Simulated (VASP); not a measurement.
Data:

```xyz
2
Lattice="1.3357 -2.3134 -0.0267 1.3357 2.3134 -0.0267 -0.0971 0.0000 4.8533" Properties=species:S:1:pos:R:3 pbc="T T T"
Zn     1.3114     0.7711     1.1866
Zn     1.2629    -0.7711     3.6133
```

Level of theory: PBE GGA, VASP's PBE PAW potentials (set 64) (plane waves; VASP 6.6.1). Run with 480 eV cut-off, 14×14×8 Γ-centred mesh, first-order Methfessel-Paxton smearing of 0.10 eV, potentials Zn.

Question: What does the run give for the energy per atom (σ→0), band gap (on the k-mesh) with the smallest direct gap where there is one?

Answer: 
The band gap (on the k-mesh) comes out as none (metal, semimetal or under 0.01 eV). The energy per atom (σ→0) comes out as -1.102 eV/atom.

Only differences to runs with the same potentials and settings are physical.

The compound is Zn in the hcp structure. This cell was strained or had an atom moved on purpose.
